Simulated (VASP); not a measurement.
# Be3SbP (Pm-3m) in VASP: further runs

The runs below take Be3SbP through single point, relaxation of cell and atoms, with r2SCAN.

Program: VASP 6.6.1. These are calculated values, not measurements. Logs are shortened: lines on timing, memory, paths and dates and some standing lists are left out, and cuts for length are marked.

## (1) The cell of the first run

The structure is cubic, space group Pm-3m (No. 221). The conventional cell has a = 4.238 Å, b = 4.238 Å, c = 4.238 Å, α = 90.00°, β = 90.00°, γ = 90.00°. Sb (site symmetry m-3m) has 12 Be at 3.00 Å and 8 P at 3.67 Å within 3.9 Å. P (site symmetry m-3m) has 6 Be at 2.12 Å within 2.8 Å. Within 2.8 Å of Be (site symmetry 4/mmm) lie 2 P at 2.12 Å.

## (2) Single point, r2SCAN

POSCAR

```
Be3SbP
1.0
    4.2383985060      0.0000000000      0.0000000000
    0.0000000000      4.2383985060      0.0000000000
    0.0000000000      0.0000000000      4.2383985060
Sb P Be
1 1 3
Direct
    0.0000000000      0.0000000000      0.0000000000
    0.5000000000      0.5000000000      0.5000000000
    0.5000000000      0.5000000000      0.0000000000
    0.0000000000      0.5000000000      0.5000000000
    0.5000000000      0.0000000000      0.5000000000
```

INCAR.step1

```
ALGO = Normal ; EDIFF = 1E-4
ENCUT = 520 ; GGA = PE
ISMEAR = -1 ; LASPH = True
LCHARG = False ; LREAL = False
LWAVE = True ; NBANDS = 16
NELM = 80 ; PREC = Accurate
SIGMA = 0.01
```

INCAR.step2

```
ALGO = Normal ; EDIFF = 1E-6
ENCUT = 520 ; ISIF = 2
ISMEAR = -1 ; ISTART = 1
LASPH = True ; LCHARG = False
LMIXTAU = True ; LREAL = False
LWAVE = False ; METAGGA = R2SCAN
NBANDS = 16 ; NELM = 80
PREC = Accurate ; SIGMA = 0.01
```

KPOINTS

```
k-points
0
Gamma
  4 4 4
```

Potentials or basis: VASP PAW PBE potentials, release 64 (Sb, P, Be).

Started as:

```
$ cat potpaw_PBE.64/Sb/POTCAR potpaw_PBE.64/P/POTCAR potpaw_PBE.64/Be/POTCAR > POTCAR
$ cp INCAR.step1 INCAR
$ mpirun -np 1 vasp_std > vasp.out
$ cp INCAR.step2 INCAR
$ mpirun -np 1 vasp_std > vasp.out
```

OUTCAR:

```text
EDIFF = 1E-6
   ENCUT = 520
   ISIF = 2
   ISMEAR = -1
   ISTART = 1
   LASPH = True
   LREAL = False
   METAGGA = R2SCAN
   NELM = 80
   PREC = Accurate

 ion  position               nearest neighbor table
   1  0.000  0.000  0.000-   3 3.00   4 3.00   5 3.00   4 3.00   5 3.00   3 3.00   4 3.00   4 3.00
                             3 3.00   5 3.00   5 3.00   3 3.00
   2  0.500  0.500  0.500-   3 2.12   4 2.12   5 2.12   3 2.12   5 2.12   4 2.12
   3  0.500  0.500  0.000-   2 2.12   2 2.12   1 3.00   1 3.00   1 3.00   1 3.00
   4  0.000  0.500  0.500-   2 2.12   2 2.12   1 3.00   1 3.00   1 3.00   1 3.00
   5  0.500  0.000  0.500-   2 2.12   2 2.12   1 3.00   1 3.00   1 3.00   1 3.00

  LATTYP: Found a simple cubic cell.
 ALAT       =     4.2383985060

  Lattice vectors:

 A1 = (   4.2383985060,   0.0000000000,   0.0000000000)
 A2 = (   0.0000000000,   4.2383985060,   0.0000000000)
 A3 = (   0.0000000000,   0.0000000000,   4.2383985060)

Analysis of symmetry for initial positions (statically):
=====================================================================
 Subroutine PRICEL returns:
 Original cell was already a primitive cell.

 Routine SETGRP: Setting up the symmetry group for a
 simple cubic supercell.

 Subroutine GETGRP returns: Found 48 space group operations
 (whereof 48 operations were pure point group operations)
 out of a pool of 48 trial point group operations.

The static configuration has the point symmetry O_h .

Analysis of symmetry for dynamics (positions and initial velocities):
=====================================================================
 Subroutine PRICEL returns:
 Original cell was already a primitive cell.

 Routine SETGRP: Setting up the symmetry group for a
 simple cubic supercell.

 Subroutine GETGRP returns: Found 48 space group operations
 (whereof 48 operations were pure point group operations)
 out of a pool of 48 trial point group operations.

The dynamic configuration has the point symmetry O_h .

 Subroutine INISYM returns: Found 48 space group operations
 (whereof 48 operations are pure point group operations),
 and found     1 'primitive' translations

----------------------------------------------------------------------------------------

                                     Primitive cell

  volume of cell :      76.1387

  direct lattice vectors                    reciprocal lattice vectors
     4.238398506  0.000000000  0.000000000     0.235938173  0.000000000  0.000000000
     0.000000000  4.238398506  0.000000000     0.000000000  0.235938173  0.000000000
     0.000000000  0.000000000  4.238398506     0.000000000  0.000000000  0.235938173

  length of vectors
     4.238398506  4.238398506  4.238398506     0.235938173  0.235938173  0.235938173

  position of ions in fractional coordinates (direct lattice)
     0.000000000  0.000000000  0.000000000
     0.500000000  0.500000000  0.500000000
     0.500000000  0.500000000  0.000000000
     0.000000000  0.500000000  0.500000000
     0.500000000  0.000000000  0.500000000

  ion indices of the primitive-cell ions
   primitive index   ion index
                 1           1
                 2           2
                 3           3
                 4           4
                 5           5

----------------------------------------------------------------------------------------

 KPOINTS: k-points

Automatic generation of k-mesh.
 Grid dimensions read from file:
 generate k-points for:    4    4    4

 Generating k-lattice:

  Cartesian coordinates                     Fractional coordinates (reciprocal lattice)
     0.058984543  0.000000000  0.000000000     0.250000000  0.000000000  0.000000000
     0.000000000  0.058984543  0.000000000     0.000000000  0.250000000  0.000000000
     0.000000000  0.000000000  0.058984543     0.000000000  0.000000000  0.250000000

  Length of vectors
     0.058984543  0.058984543  0.058984543

  Shift w.r.t. Gamma in fractional coordinates (k-lattice)
     0.000000000  0.000000000  0.000000000

 Subroutine IBZKPT returns following result:
 ===========================================

 Found     10 irreducible k-points:

 Following reciprocal coordinates:
            Coordinates               Weight
  0.000000  0.000000  0.000000      1.000000
  0.250000  0.000000  0.000000      6.000000
  0.500000  0.000000  0.000000      3.000000
  0.250000  0.250000  0.000000     12.000000
  0.500000  0.250000  0.000000     12.000000
  0.500000  0.500000  0.000000      3.000000
  0.250000  0.250000  0.250000      8.000000
  0.500000  0.250000  0.250000     12.000000
  0.500000  0.500000  0.250000      6.000000
  0.500000  0.500000  0.500000      1.000000
   k-points           NKPTS =     10   k-points in BZ     NKDIM =     10   number of bands    NBANDS=     16
   number of dos      NEDOS =    301   number of ions     NIONS =      5
   total plane-waves  NPLWV =  32768
   dimension x,y,z NGX =    32 NGY =   32 NGZ =   32
   dimension x,y,z NGXF=    64 NGYF=   64 NGZF=   64
   ions per type =               1   1   3
   NGX,Y,Z   is equivalent  to a cutoff of  12.55, 12.55, 12.55 a.u.
   NGXF,Y,Z  is equivalent  to a cutoff of  25.10, 25.10, 25.10 a.u.
 SYSTEM =  unknown system
   PREC   = accura    normal or accurate (medium, high low for compatibility)
   ISTART =      1    job   : 0-new  1-cont  2-samecut
   ICHARG =      0    charge: 1-file 2-atom 10-const
   ISPIN  =      1    spin polarized calculation?
   LNONCOLLINEAR =      F non collinear calculations
   LSORBIT =      F    spin-orbit coupling
   LASPH  =      T    aspherical Exc in radial PAW
   ENCUT  =  520.0 eV  38.22 Ry    6.18 a.u.   7.88  7.88  7.88*2*pi/ulx,y,z
   NELM   =     80;   NELMIN=  2; NELMDL=  0     # of ELM steps
   EDIFF  = 0.1E-05   stopping-criterion for ELM
   LREAL  =      F    real-space projection
   EDIFFG = 0.1E-04   stopping-criterion for IOM
   NSW    =      0    number of steps for IOM
   IBRION =     -1    ionic relax: 0-MD 1-quasi-New 2-CG
   NFREE  =      0    steps in history (QN), initial steepest desc. (CG)
   ISIF   =      2    stress and relaxation
   ISYM   =      2    0-nonsym 1-usesym 2-fastsym
   POTIM  = 0.5000    time-step for ionic-motion
   TEBEG  =    0.0;   TEEND  =   0.0 temperature during run
   PSTRESS=    0.0 pullay stress
   NELECT =      16.0000    total number of electrons
   NUPDOWN=      -1.0000    fix difference up-down
   EMIN   =  10.00;   EMAX   =-10.00  energy-range for DOS
   EFERMI =   0.00;   METHOD = LEGACY
   ISMEAR =    -1;   SIGMA  =   0.01  broadening in eV -4-tet -1-fermi 0-gaus
   EFERMI_NEDOS =   21; number of points for ismear=-14 and -15
   IALGO  =     38    algorithm
   IMIX   =      4    mixing-type and parameters
     AMIX     =   0.40;   BMIX     =  1.00
     AMIX_MAG =   1.60;   BMIX_MAG =  1.00
  volume/ion in A,a.u.               =      15.23       102.76
  Fermi-wavevector in a.u.,A,eV,Ry     =   0.973299  1.839269 12.888953  0.947311
  Thomas-Fermi vector in A             =   2.103667
   LORBIT       =      0    0 simple, 1 ext, 2 COOP (PROOUT), +10 PAW based schemes
   METAGGA = R2SCAN    functional components
   LHFCALC =     F    Hartree Fock is set to
   AEXX    =    0.0000 exact exchange contribution
   IVDW    =     0    specifies the selected vdW correction
   LEPSILON=     F    determine dielectric tensor
   LRPA    =     F    only Hartree local field effects (RPA)
 non-spin polarized calculation
  energy-cutoff  :      520.00
  volume of cell :       76.14
 maximum number of plane-waves:      2103
 NGX is ok and might be reduce to    32
   NGX = 15   NGY = 15   NGZ = 15

 number of electron      16.0000000 magnetization

 Free energy of the ion-electron system (eV)
  ---------------------------------------------------
  ext. energy  EPLUGINS =         0.00000000
  ---------------------------------------------------
  free energy    TOTEN  =       -45.10504578 eV

  energy without entropy =      -45.10384964  energy(sigma->0) =      -45.10444771

 E-fermi :   6.5156     XC(G=0): -10.5543

 val. band max:        6.5086152872   @ k =   0.2500   0.0000   0.0000
 cond. band min:       7.0108324802   @ k =   0.0000   0.0000   0.0000
 fundamental gap:      0.5022171930
 Fermi energy:         6.5155538465

 k-point     1 :       0.0000    0.0000    0.0000
  band No.  band energies     occupation
      1      -7.0896      2.00000
      2      -1.8928      2.00000
      3       0.8531      2.00000
      4       0.8531      2.00000
      5       0.8531      2.00000
      6       6.1226      2.00000
[... 8 lines left out ...]
     15      13.0614      0.00000
     16      13.0614      0.00000

 k-point     2 :       0.2500    0.0000    0.0000
  band No.  band energies     occupation
      1      -6.7791      2.00000
      2      -2.8901      2.00000
      3       1.1784      2.00000
      4       1.1784      2.00000
      5       1.4584      2.00000
      6       4.9612      2.00000
[... 8 lines left out ...]
     15      13.4261      0.00000
     16      14.1096      0.00000

 k-point     3 :       0.5000    0.0000    0.0000
  band No.  band energies     occupation
      1      -6.3296      2.00000
      2      -3.8496      2.00000
      3       1.6167      2.00000
      4       1.6167      2.00000
      5       2.4975      2.00000
      6       3.3271      2.00000
[... 8 lines left out ...]
     15      12.2864      0.00000
     16      13.3585      0.00000
[... 96 lines left out ...]
 k-point     9 :       0.5000    0.5000    0.2500
  band No.  band energies     occupation
      1      -5.9307      2.00000
      2      -2.1987      2.00000
      3      -0.2247      2.00000
      4      -0.2247      2.00000
      5       1.3006      2.00000
      6       3.7103      2.00000
[... 8 lines left out ...]
     15      13.8959      0.00000
     16      13.8959      0.00000

 k-point    10 :       0.5000    0.5000    0.5000
  band No.  band energies     occupation
      1      -5.8439      2.00000
      2      -1.6301      2.00000
      3       0.7235      2.00000
      4       0.7235      2.00000
      5       0.7235      2.00000
      6       2.0422      2.00000
[... 8 lines left out ...]
     15      14.1293      0.00000
     16      14.1293      0.00000

------------------------ aborting loop because EDIFF is reached ----------------------------------------

  FORCE on cell =-STRESS in cart. coord.  units (eV):
  Direction    XX          YY          ZZ          XY          YZ          ZX
  --------------------------------------------------------------------------------------
  -------------------------------------------------------------------------------------
  Total       -0.0197614     -0.0197614     -0.0197614      0.0000000      0.0000000      0.0000000
  in kB       -0.4158360     -0.4158360     -0.4158360      0.0000000      0.0000000      0.0000000
  external PRESSURE =      -0.4158360 kB  Pullay stress =       0.0000000 kB

 VOLUME and BASIS-vectors are now :
 -----------------------------------------------------------------------------
  energy-cutoff  :      520.00
  volume of cell :       76.14
      direct lattice vectors                 reciprocal lattice vectors
     4.238398506  0.000000000  0.000000000     0.235938173  0.000000000  0.000000000
     0.000000000  4.238398506  0.000000000     0.000000000  0.235938173  0.000000000
     0.000000000  0.000000000  4.238398506     0.000000000  0.000000000  0.235938173

 POSITION                                       TOTAL-FORCE (eV/Angst)
 -----------------------------------------------------------------------------------
      0.00000      0.00000      0.00000         0.000000      0.000000      0.000000
      2.11920      2.11920      2.11920         0.000000      0.000000      0.000000
      2.11920      2.11920      0.00000         0.000000      0.000000      0.000000
      0.00000      2.11920      2.11920         0.000000      0.000000      0.000000
      2.11920      0.00000      2.11920         0.000000      0.000000      0.000000
 -----------------------------------------------------------------------------------
    total drift:                                0.000000     -0.000000     -0.000000

  FREE ENERGIE OF THE ION-ELECTRON SYSTEM (eV)
  ---------------------------------------------------
  free  energy   TOTEN  =       -45.1050457821 eV

  energy  without entropy=      -45.1038496421  energy(sigma->0) =      -45.10444771
```

It took 27 s on 1 thread of Intel Xeon 6975P-C, shared host; peak memory 0.19 GiB.

What came out:

| Property | Result |
| --- | --- |
| Free energy | -45.1050 eV |
| Pressure | 0.0 GPa |
| Band gap on the k mesh | zero (band 8 reaches 7.03 eV, above the bottom of band 9 at 6.51 eV) |

Levels at points of the mesh, in eV from the Fermi level:
| k point | band 4 | band 5 | band 6 | band 7 | band 8 | band 9 | band 10 | band 11 | band 12 | band 13 |
| --- | --- | --- | --- | --- | --- | --- | --- | --- | --- | --- |
| (0.00, 0.00, 0.00) | -5.66 | -5.66 | -0.39 | -0.39 | 0.50 | 0.50 | 0.50 | 4.55 | 4.74 | 4.74 |
| (0.50, 0.00, 0.00) | -4.90 | -4.02 | -3.19 | -1.32 | -1.32 | 0.81 | 1.72 | 4.43 | 4.53 | 4.53 |
| (0.50, 0.50, 0.00) | -7.21 | -4.46 | -0.09 | -0.09 | 0.51 | 0.63 | 1.09 | 1.46 | 1.46 | 4.01 |
| (0.50, 0.50, 0.50) | -5.79 | -5.79 | -4.47 | -4.47 | -4.47 | 4.16 | 4.16 | 7.05 | 7.05 | 7.05 |

Caveat: the k points lie up to 0.37 Å⁻¹ apart; the PAW data sets were made with another functional, which shifts forces and pressure a little; spin-orbit coupling is left out, which moves the levels of the heavy elements.

## (3) Relaxation of cell and atoms, r2SCAN

POSCAR is that of step 2.

INCAR.step1

```
PREC = Accurate
ENCUT = 600
ISMEAR = -1
SIGMA = 0.01
LREAL = False
LASPH = True
NELM = 80
GGA = PE
ALGO = Normal
EDIFF = 1E-4
LWAVE = True
LCHARG = False
```

INCAR.step2

```
PREC = Accurate
ENCUT = 600
EDIFF = 1E-6
ISMEAR = -1
SIGMA = 0.01
LREAL = False
LASPH = True
NELM = 80
ALGO = Normal
ISIF = 3
LWAVE = False
LCHARG = False
METAGGA = R2SCAN
LMIXTAU = True
IBRION = 2
NSW = 60
EDIFFG = -0.03
ISTART = 1
```

KPOINTS

```
regular mesh
0
Gamma
  4 4 4
```

Potentials or basis: VASP PAW PBE potentials, release 64 (Sb, P, Be).

Started as:

```
$ cat potpaw_PBE.64/Sb/POTCAR potpaw_PBE.64/P/POTCAR potpaw_PBE.64/Be/POTCAR > POTCAR
$ cp INCAR.step1 INCAR
$ mpirun -np 1 vasp_std > vasp.out
$ cp INCAR.step2 INCAR
$ mpirun -np 1 vasp_std > vasp.out
```

Wall time 39 s (1 thread of Intel Xeon 6975P-C, shared host); peak memory 0.23 GiB.

The run converged. Its results:

```
Free energy             : -45.1055 eV
Pressure after relaxing : 0.0 GPa
Band gap on the k mesh  : zero (band 8 reaches 7.03 eV, above the bottom of band 9 at 6.51 eV)
```

Final structure:
```
Sb P Be
1.0
     4.23840    0.00000    0.00000
     0.00000    4.23840    0.00000
     0.00000    0.00000    4.23840
Sb P Be
1 1 3
Direct
  0.00000 0.00000 0.00000
  0.50000 0.50000 0.50000
  0.50000 0.50000 0.00000
  0.00000 0.50000 0.50000
  0.50000 0.00000 0.50000
```

Levels at points of the mesh, in eV from the Fermi level:
| k point | band 4 | band 5 | band 6 | band 7 | band 8 | band 9 | band 10 | band 11 | band 12 |
| --- | --- | --- | --- | --- | --- | --- | --- | --- | --- |
| (0.00, 0.00, 0.00) | -5.66 | -5.66 | -0.39 | -0.39 | 0.50 | 0.50 | 0.50 | 4.55 | 4.74 |
| (0.50, 0.00, 0.00) | -4.90 | -4.02 | -3.19 | -1.32 | -1.32 | 0.81 | 1.72 | 4.43 | 4.53 |
| (0.50, 0.50, 0.00) | -7.21 | -4.46 | -0.09 | -0.09 | 0.51 | 0.63 | 1.09 | 1.46 | 1.46 |
| (0.50, 0.50, 0.50) | -5.79 | -5.79 | -4.47 | -4.47 | -4.47 | 4.16 | 4.16 | 7.05 | 7.05 |

Caveat: the k points lie up to 0.37 Å⁻¹ apart in the final cell; the relaxation stopped at its first step, so nothing moved; the PAW data sets were made with another functional, which shifts forces and pressure a little; spin-orbit coupling is left out, which moves the levels of the heavy elements.

(Continued in part 2 of 2.)
